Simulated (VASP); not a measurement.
# SrPt2 (Fm-3m) in VASP: a series of runs

The runs below take SrPt2 through single point, relaxation of cell and atoms, with PBE.

All numbers are computed with VASP 6.6.1; they aren't measurements. Logs are shortened: lines on timing, memory, paths and dates and some standing lists are left out, and cuts for length are marked.

## 1. The cell of the first run

The structure is cubic, space group Fm-3m (No. 225). Conventional cell: a = 6.722 Å, b = 6.722 Å, c = 6.722 Å, α = 90.00°, β = 90.00°, γ = 90.00°. Sr (site symmetry m-3m) has 8 Pt at 2.91 Å within 3.8 Å. Within 3.8 Å of Pt (site symmetry -43m) lie 4 Sr at 2.91 Å and 6 Pt at 3.36 Å.

The cell was generated, and may not be a known phase.

## 2. Single point, PBE

INCAR reads:

```
SYSTEM = SrPt2
ALGO = Normal
EDIFF = 1E-6
ENCUT = 520
GGA = PE
ISIF = 2
ISMEAR = 0
LASPH = .TRUE.
LCHARG = .FALSE.
LREAL = .FALSE.
LWAVE = .FALSE.
NBANDS = 22
NELM = 100
PREC = Accurate
SIGMA = 0.1
```

KPOINTS reads:

```
k-points
0
G
  12 12 12
  0 0 0
```

POSCAR reads:

```
SrPt2
1.0
    0.0000000000      3.3609366836      3.3609366836
    3.3609366836      0.0000000000      3.3609366836
    3.3609366836      3.3609366836      0.0000000000
Sr Pt
1 2
Direct
    0.5000000000      0.5000000000      0.5000000000
    0.2500000000      0.2500000000      0.2500000000
    0.7500000000      0.7500000000      0.7500000000
```

Potentials or basis: VASP PAW PBE potentials, release 64 (Sr_sv, Pt).

Command:

```sh
$ cat potpaw_PBE.64/Sr_sv/POTCAR potpaw_PBE.64/Pt/POTCAR > POTCAR
$ mpirun -np 1 vasp_std > vasp.out
```

OUTCAR:

```text
SYSTEM = SrPt2
   EDIFF = 1E-6
   ENCUT = 520
   GGA = PE
   ISIF = 2
   ISMEAR = 0
   LASPH = .TRUE.
   LREAL = .FALSE.
   NELM = 100
   PREC = Accurate

 ion  position               nearest neighbor table
   1  0.500  0.500  0.500-   2 2.91   2 2.91   2 2.91   3 2.91   3 2.91   3 2.91   3 2.91   2 2.91

   2  0.250  0.250  0.250-   1 2.91   1 2.91   1 2.91   1 2.91   3 3.36   3 3.36   3 3.36   3 3.36
                             3 3.36   3 3.36
   3  0.750  0.750  0.750-   1 2.91   1 2.91   1 2.91   1 2.91   2 3.36   2 3.36   2 3.36   2 3.36
                             2 3.36   2 3.36

  LATTYP: Found a face centered cubic cell.
 ALAT       =     6.7218733672

  Lattice vectors:

 A1 = (   0.0000000000,   3.3609366836,   3.3609366836)
 A2 = (   3.3609366836,   0.0000000000,   3.3609366836)
 A3 = (   3.3609366836,   3.3609366836,   0.0000000000)

Analysis of symmetry for initial positions (statically):
=====================================================================
 Subroutine PRICEL returns:
 Original cell was already a primitive cell.

 Routine SETGRP: Setting up the symmetry group for a
 face centered cubic supercell.

 Subroutine GETGRP returns: Found 48 space group operations
 (whereof 48 operations were pure point group operations)
 out of a pool of 48 trial point group operations.

The static configuration has the point symmetry O_h .

Analysis of symmetry for dynamics (positions and initial velocities):
=====================================================================
 Subroutine PRICEL returns:
 Original cell was already a primitive cell.

 Routine SETGRP: Setting up the symmetry group for a
 face centered cubic supercell.

 Subroutine GETGRP returns: Found 48 space group operations
 (whereof 48 operations were pure point group operations)
 out of a pool of 48 trial point group operations.

The dynamic configuration has the point symmetry O_h .

 Subroutine INISYM returns: Found 48 space group operations
 (whereof 48 operations are pure point group operations),
 and found     1 'primitive' translations

----------------------------------------------------------------------------------------

                                     Primitive cell

  volume of cell :      75.9296

  direct lattice vectors                    reciprocal lattice vectors
     0.000000000  3.360936684  3.360936684    -0.148768051  0.148768051  0.148768051
     3.360936684  0.000000000  3.360936684     0.148768051 -0.148768051  0.148768051
     3.360936684  3.360936684  0.000000000     0.148768051  0.148768051 -0.148768051

  length of vectors
     4.753082240  4.753082240  4.753082240     0.257673823  0.257673823  0.257673823

  position of ions in fractional coordinates (direct lattice)
     0.500000000  0.500000000  0.500000000
     0.250000000  0.250000000  0.250000000
     0.750000000  0.750000000  0.750000000

  ion indices of the primitive-cell ions
   primitive index   ion index
                 1           1
                 2           2
                 3           3

----------------------------------------------------------------------------------------

 KPOINTS: k-points

Automatic generation of k-mesh.
 Grid dimensions read from file:
 generate k-points for:   12   12   12

 Generating k-lattice:

  Cartesian coordinates                     Fractional coordinates (reciprocal lattice)
    -0.012397338  0.012397338  0.012397338     0.083333333  0.000000000  0.000000000
     0.012397338 -0.012397338  0.012397338     0.000000000  0.083333333  0.000000000
     0.012397338  0.012397338 -0.012397338     0.000000000  0.000000000  0.083333333

  Length of vectors
     0.021472819  0.021472819  0.021472819

  Shift w.r.t. Gamma in fractional coordinates (k-lattice)
     0.000000000  0.000000000  0.000000000

 Subroutine IBZKPT returns following result:
 ===========================================

 Found     72 irreducible k-points:

 Following reciprocal coordinates:
            Coordinates               Weight
  0.000000  0.000000  0.000000      1.000000
  0.083333  0.000000  0.000000      8.000000
  0.166667  0.000000  0.000000      8.000000
  0.250000  0.000000  0.000000      8.000000
  0.333333  0.000000  0.000000      8.000000
  0.416667  0.000000  0.000000      8.000000
[... 16 lines left out ...]
  0.500000  0.166667  0.000000     24.000000
 -0.416667  0.166667  0.000000     24.000000
 [... further k-points ...]
   k-points           NKPTS =     72   k-points in BZ     NKDIM =     72   number of bands    NBANDS=     22
   number of dos      NEDOS =    301   number of ions     NIONS =      3
   total plane-waves  NPLWV =  46656
   dimension x,y,z NGX =    36 NGY =   36 NGZ =   36
   dimension x,y,z NGXF=    72 NGYF=   72 NGZF=   72
   ions per type =               1   2
   NGX,Y,Z   is equivalent  to a cutoff of  12.59, 12.59, 12.59 a.u.
   NGXF,Y,Z  is equivalent  to a cutoff of  25.18, 25.18, 25.18 a.u.
 SYSTEM =  SrPt2
   PREC   = accura    normal or accurate (medium, high low for compatibility)
   ISTART =      0    job   : 0-new  1-cont  2-samecut
   ICHARG =      2    charge: 1-file 2-atom 10-const
   ISPIN  =      1    spin polarized calculation?
   LNONCOLLINEAR =      F non collinear calculations
   LSORBIT =      F    spin-orbit coupling
   LASPH  =      T    aspherical Exc in radial PAW
   ENCUT  =  520.0 eV  38.22 Ry    6.18 a.u.   8.84  8.84  8.84*2*pi/ulx,y,z
   NELM   =    100;   NELMIN=  2; NELMDL= -5     # of ELM steps
   EDIFF  = 0.1E-05   stopping-criterion for ELM
   LREAL  =      F    real-space projection
   EDIFFG = 0.1E-04   stopping-criterion for IOM
   NSW    =      0    number of steps for IOM
   IBRION =     -1    ionic relax: 0-MD 1-quasi-New 2-CG
   NFREE  =      0    steps in history (QN), initial steepest desc. (CG)
   ISIF   =      2    stress and relaxation
   ISYM   =      2    0-nonsym 1-usesym 2-fastsym
   POTIM  = 0.5000    time-step for ionic-motion
   TEBEG  =    0.0;   TEEND  =   0.0 temperature during run
   PSTRESS=    0.0 pullay stress
   NELECT =      30.0000    total number of electrons
   NUPDOWN=      -1.0000    fix difference up-down
   EMIN   =  10.00;   EMAX   =-10.00  energy-range for DOS
   EFERMI =   0.00;   METHOD = LEGACY
   ISMEAR =     0;   SIGMA  =   0.10  broadening in eV -4-tet -1-fermi 0-gaus
   EFERMI_NEDOS =   21; number of points for ismear=-14 and -15
   IALGO  =     38    algorithm
   IMIX   =      4    mixing-type and parameters
     AMIX     =   0.40;   BMIX     =  1.00
     AMIX_MAG =   1.60;   BMIX_MAG =  1.00
  volume/ion in A,a.u.               =      25.31       170.80
  Fermi-wavevector in a.u.,A,eV,Ry     =   1.201282  2.270094 19.634270  1.443078
  Thomas-Fermi vector in A             =   2.337095
   LORBIT       =      0    0 simple, 1 ext, 2 COOP (PROOUT), +10 PAW based schemes
   GGA     = PE    functional components
   LHFCALC =     F    Hartree Fock is set to
   AEXX    =    0.0000 exact exchange contribution
   IVDW    =     0    specifies the selected vdW correction
   LEPSILON=     F    determine dielectric tensor
   LRPA    =     F    only Hartree local field effects (RPA)
 non-spin polarized calculation
 Gauss-broadening in eV      SIGMA  =   0.10
  energy-cutoff  :      520.00
  volume of cell :       75.93
 maximum number of plane-waves:      2085
   NGX = 17   NGY = 17   NGZ = 17

 number of electron      30.0000002 magnetization

 Free energy of the ion-electron system (eV)
  ---------------------------------------------------
  ext. energy  EPLUGINS =         0.00000000
  ---------------------------------------------------
  free energy    TOTEN  =       -12.85654361 eV

  energy without entropy =      -12.84975545  energy(sigma->0) =      -12.85314953

 E-fermi :   3.6193     XC(G=0): -10.1366

 val. band max:        3.6139811772   @ k =   0.1667   0.1667   0.0000
 cond. band min:       3.6220812271   @ k =   0.0833   0.0833   0.0000
 fundamental gap:      0.0081000499
 Fermi energy:         3.6192773903

 k-point     1 :       0.0000    0.0000    0.0000
  band No.  band energies     occupation
      1     -29.6725      2.00000
      2     -11.9068      2.00000
      3     -11.9068      2.00000
      4     -11.9068      2.00000
      5      -1.1536      2.00000
      6       0.8165      2.00000
[... 14 lines left out ...]
     21      10.9513      0.00000
     22      13.1472      0.00000

 k-point     2 :       0.0833    0.0000    0.0000
  band No.  band energies     occupation
      1     -29.6720      2.00000
      2     -11.9131      2.00000
      3     -11.9067      2.00000
      4     -11.9067      2.00000
      5      -1.0560      2.00000
      6       0.8497      2.00000
[... 14 lines left out ...]
     21      10.7885      0.00000
     22      12.7457      0.00000

 k-point     3 :       0.1667    0.0000    0.0000
  band No.  band energies     occupation
      1     -29.6707      2.00000
      2     -11.9298      2.00000
      3     -11.9061      2.00000
      4     -11.9061      2.00000
      5      -0.7736      2.00000
      6       0.9483      2.00000
[... 14 lines left out ...]
     21      10.4683      0.00000
     22      12.3812      0.00000

 k-point     4 :       0.2500    0.0000    0.0000
  band No.  band energies     occupation
      1     -29.6690      2.00000
      2     -11.9520      2.00000
      3     -11.9054      2.00000
      4     -11.9054      2.00000
      5      -0.3380      2.00000
      6       1.1093      2.00000
[... 14 lines left out ...]
     21      10.2580      0.00000
     22      12.0740      0.00000

 k-point     5 :       0.3333    0.0000    0.0000
  band No.  band energies     occupation
      1     -29.6673      2.00000
      2     -11.9735      2.00000
      3     -11.9046      2.00000
      4     -11.9046      2.00000
      5       0.1978      2.00000
      6       1.3250      2.00000
[... 417 lines left out ...]
 k-point    22 :       0.4167    0.1667    0.0000
  band No.  band energies     occupation
      1     -29.6659      2.00000
      2     -11.9792      2.00000
      3     -11.9153      2.00000
      4     -11.9047      2.00000
      5       0.5482      2.00000
      6       1.2822      2.00000
[... 14 lines left out ...]
     21      10.7454      0.00000
     22      11.8700      0.00000

 k-point    23 :       0.5000    0.1667    0.0000
  band No.  band energies     occupation
      1     -29.6651      2.00000
      2     -11.9845      2.00000
      3     -11.9202      2.00000
      4     -11.9041      2.00000
      5       0.9642      2.00000
      6       1.2425      2.00000
[... 14 lines left out ...]
     21      10.5684      0.00000
     22      11.4508      0.00000

 k-point    24 :      -0.4167    0.1667    0.0000
  band No.  band energies     occupation
      1     -29.6650      2.00000
      2     -11.9830      2.00000
      3     -11.9232      2.00000
      4     -11.9039      2.00000
      5       0.9224      2.00000
      6       1.3974      2.00000
[... 14 lines left out ...]
     21      10.6970      0.00000
     22      11.7080      0.00000

 [... further k-points ...]

------------------------ aborting loop because EDIFF is reached ----------------------------------------

  FORCE on cell =-STRESS in cart. coord.  units (eV):
  Direction    XX          YY          ZZ          XY          YZ          ZX
  --------------------------------------------------------------------------------------
  -------------------------------------------------------------------------------------
  Total        0.1655199      0.1655199      0.1655199      0.0000000     -0.0000000     -0.0000000
  in kB        3.4926080      3.4926080      3.4926080      0.0000000     -0.0000000     -0.0000000
  external PRESSURE =       3.4926080 kB  Pullay stress =       0.0000000 kB

 VOLUME and BASIS-vectors are now :
 -----------------------------------------------------------------------------
  energy-cutoff  :      520.00
  volume of cell :       75.93
      direct lattice vectors                 reciprocal lattice vectors
     0.000000000  3.360936684  3.360936684    -0.148768051  0.148768051  0.148768051
     3.360936684  0.000000000  3.360936684     0.148768051 -0.148768051  0.148768051
     3.360936684  3.360936684  0.000000000     0.148768051  0.148768051 -0.148768051

 POSITION                                       TOTAL-FORCE (eV/Angst)
 -----------------------------------------------------------------------------------
      3.36094      3.36094      3.36094        -0.000000     -0.000000     -0.000000
      1.68047      1.68047      1.68047        -0.000000      0.000000     -0.000000
      5.04141      5.04141      5.04141         0.000000      0.000000      0.000000
 -----------------------------------------------------------------------------------
    total drift:                                0.000000      0.000000      0.000000

  FREE ENERGIE OF THE ION-ELECTRON SYSTEM (eV)
  ---------------------------------------------------
  free  energy   TOTEN  =       -12.8565436064 eV

  energy  without entropy=      -12.8497554506  energy(sigma->0) =      -12.85314953
```

Run time: 90 s. Hardware: 1 thread of AMD EPYC 7R13 (Zen 3), shared host; peak memory 0.25 GiB.

What came out:

* Free energy: -12.8565 eV
* Pressure: 0.3 GPa
* Band gap on the k mesh: zero (bands 15 and 16 overlap by 1.58 eV)

Caveat: spin-orbit coupling is left out, which moves the levels of the heavy elements.

## 3. Relaxation of cell and atoms, PBE

INCAR reads:

```
SYSTEM = SrPt2
PREC = Accurate
ENCUT = 600
EDIFF = 1E-7
ISMEAR = 0
SIGMA = 0.1
LREAL = .False.
LASPH = .True.
NELM = 100
ALGO = Normal
ISIF = 3
LWAVE = .False.
LCHARG = .False.
GGA = PE
IBRION = 2
NSW = 100
EDIFFG = -0.01
```

KPOINTS reads:

```
regular mesh
0
Gamma
  12 12 12
  0 0 0
```

POSCAR is that of step 2.

Potentials or basis: VASP PAW PBE potentials, release 64 (Sr_sv, Pt).

Command:

```sh
$ cat potpaw_PBE.64/Sr_sv/POTCAR potpaw_PBE.64/Pt/POTCAR > POTCAR
$ mpirun -np 1 vasp_std > vasp.out
```

Run time: 3.9 min. Hardware: 1 thread of AMD EPYC 7R13 (Zen 3), shared host; peak memory 0.31 GiB.

It converged, with:

```
Free energy                           : -12.8569 eV
Relaxed volume                        : 25.49 Å³/atom
Relaxed cell                          : a = 4.765 Å, b = 4.765 Å, c = 4.765 Å, α = 60.00°, β = 60.00°, γ = 60.00°
Space group after relaxing (to 0.1 Å) : Fm-3m (No. 225)
Energy gained by relaxing             : 0.2 meV/atom
Ionic steps                           : 3
Pressure after relaxing               : 0.0 GPa
Band gap on the k mesh                : zero (bands 15 and 16 overlap by 1.57 eV)
```

The path:
```
step  energy change (eV)  largest force (eV/Å)  pressure (GPa)  volume (Å³)
   1              0.0000                0.0000            0.38        75.93
   2             -0.0006                0.0000           -0.08        76.60
   3             -0.0007                0.0000            0.00        76.48
```

Final structure:
```cif
data_structure
_symmetry_space_group_name_H-M 'P 1'
_symmetry_Int_Tables_number 1
_cell_length_a 4.7646
_cell_length_b 4.7646
_cell_length_c 4.7646
_cell_angle_alpha 60.000
_cell_angle_beta 60.000
_cell_angle_gamma 60.000
_cell_volume 76.48
loop_
_atom_site_label
_atom_site_type_symbol
_atom_site_fract_x
_atom_site_fract_y
_atom_site_fract_z
_atom_site_occupancy
Sr1 Sr 0.50000 0.50000 0.50000 1
Pt1 Pt 0.25000 0.25000 0.25000 1
Pt2 Pt 0.75000 0.75000 0.75000 1
```

Levels at points of the mesh, in eV from the Fermi level:
```tsv
k point	band 13	band 14	band 15	band 16	band 17	band 18
(0.00, 0.00, 0.00)	-0.87	0.01	0.01	2.82	2.82	2.82
(0.50, 0.00, 0.00)	-1.50	-1.03	-1.03	-0.68	4.32	4.32
(0.50, 0.50, 0.00)	-0.63	-0.04	0.36	0.89	1.43	3.76
```

Caveat: spin-orbit coupling is left out, which moves the levels of the heavy elements.

## 4. Single point, PBE

INCAR reads:

```
PREC = Accurate
ENCUT = 520
EDIFF = 1E-6
ISMEAR = 0
SIGMA = 0.1
LREAL = F
LASPH = T
NELM = 100
ALGO = Normal
ISIF = 2
LWAVE = F
LCHARG = T
GGA = PE
LELF = T
LVHAR = T
NBANDS = 22
```

KPOINTS reads:

```
regular mesh
0
Gamma
  6 6 6
```

POSCAR is that of step 3.

Command:

```sh
$ cat potpaw_PBE.64/Sr_sv/POTCAR potpaw_PBE.64/Pt/POTCAR > POTCAR
$ mpirun -np 1 vasp_std > vasp.out
```

It took 25 s on 1 thread of AMD EPYC 7R13 (Zen 3), shared host; peak memory 0.18 GiB.

It converged, with:

- Free energy: -12.8526 eV
- Pressure: 0.4 GPa
- Band gap on the k mesh: zero (bands 15 and 16 overlap by 1.56 eV)

Levels at points of the mesh, in eV from the Fermi level:
```tsv
k point	band 13	band 14	band 15	band 16	band 17	band 18
(0.00, 0.00, 0.00)	-0.82	0.06	0.06	2.90	2.90	2.90
(0.50, 0.00, 0.00)	-1.46	-0.98	-0.98	-0.60	4.41	4.41
(0.50, 0.50, 0.00)	-0.58	0.01	0.44	0.97	1.50	3.86
```

Caveat: spin-orbit coupling is left out, which moves the levels of the heavy elements.

## 5. Relaxation of cell and atoms, PBE

This run uses another cell than the first one, of 20.84 Å³/atom.

INCAR reads:

```
PREC = Accurate
ENCUT = 600
EDIFF = 1E-6
ISMEAR = 0
SIGMA = 0.1
LREAL = False
LASPH = True
NELM = 100
ALGO = Normal
ISIF = 3
LWAVE = False
LCHARG = False
GGA = PE
IBRION = 2
NSW = 90
EDIFFG = -0.04
```

KPOINTS is that of step 4.

POSCAR reads:

```
SrPt2
1.0
    0.0000000000      3.1502169300      3.1502169300
    3.1502169300      0.0000000000      3.1502169300
    3.1502169300      3.1502169300      0.0000000000
Sr Pt
1 2
Direct
    0.5000000000      0.5000000000      0.5000000000
    0.2500000000      0.2500000000      0.2500000000
    0.7500000000      0.7500000000      0.7500000000
```

Command:

```sh
$ cat potpaw_PBE.64/Sr_sv/POTCAR potpaw_PBE.64/Pt/POTCAR > POTCAR
$ mpirun -np 1 vasp_std > vasp.out
```

It took 57 s on 1 thread of AMD EPYC 7R13 (Zen 3), shared host; peak memory 0.19 GiB.

The run converged. Its results:

```yaml
Free_energy: -12.8495 eV
Relaxed_volume: 25.44 Å³/atom
Relaxed_cell: a = 4.761 Å, b = 4.761 Å, c = 4.761 Å, α = 60.00°, β = 60.00°, γ = 60.00°
Space_group_after_relaxing_to_0.1_Å: Fm-3m (No. 225)
Energy_gained_by_relaxing: 204.4 meV/atom
Ionic_steps: 3
Pressure_after_relaxing: 0.1 GPa
Band_gap_on_the_k_mesh: zero (bands 15 and 16 overlap by 1.56 eV)
```

The path:
```tsv
step	energy change (eV)	largest force (eV/Å)	pressure (GPa)	volume (Å³)
1	0.0000	0.0000	17.16	62.52
2	-0.4878	0.0000	-4.26	84.97
3	-0.6133	0.0000	0.11	76.32
```

Final structure:
```
CELL_PARAMETERS angstrom
0.00000 3.36668 3.36668
3.36668 0.00000 3.36668
3.36668 3.36668 0.00000
ATOMIC_POSITIONS crystal
Sr 0.50000 0.50000 0.50000
Pt 0.25000 0.25000 0.25000
Pt 0.75000 0.75000 0.75000
```

Levels at points of the mesh, in eV from the Fermi level:
```
           k point  band 12  band 13  band 14  band 15  band 16  band 17  band 18  band 19
(0.00, 0.00, 0.00)    -0.82    -0.82     0.05     0.05     2.90     2.90     2.90     4.46
(0.50, 0.00, 0.00)    -1.45    -1.45    -0.98    -0.98    -0.61     4.40     4.40     6.61
(0.50, 0.50, 0.00)    -1.09    -0.58     0.01     0.45     0.96     1.49     3.85     3.85
```

Caveat: the volume moved by over 15 % at a fixed basis, so the end points are rough; spin-orbit coupling is left out, which moves the levels of the heavy elements.

## 6. The runs side by side

| task | cell | k mesh | cutoff (eV) | gap on the mesh (eV) | pressure (GPa) | relaxed volume (Å³/atom) |
| --- | --- | --- | --- | --- | --- | --- |
| single point | a = 4.753 Å, angles 60.0°, 3 atoms | 12 × 12 × 12 | 520 | none | 0.3 | - |
| relaxation of cell and atoms | relaxed from a = 4.753 Å, angles 60.0°, 3 atoms | 12 × 12 × 12 | 600 | none | 0.0 | 25.49 |
| single point | a = 4.753 Å, angles 60.0°, 3 atoms | 6 × 6 × 6 | 520 | none | 0.4 | - |
| relaxation of cell and atoms | relaxed from a = 4.455 Å, angles 60.0°, 3 atoms | 6 × 6 × 6 | 600 | none | 0.1 | 25.44 |

Alike in all rows: level PBE; potentials or basis VASP PAW PBE potentials, release 64 (Sr_sv, Pt); no spin polarisation; smearing gaussian 0.1 eV.

Caveats: spin-orbit coupling is left out, which moves the levels of the heavy elements; the volume moved by over 15 % at a fixed basis, so the end points are rough (at least some runs).

Absolute energies hang on the potentials; compare differences alone.

The gap in the log of VASP goes by the Fermi energy; the results here count the filled bands.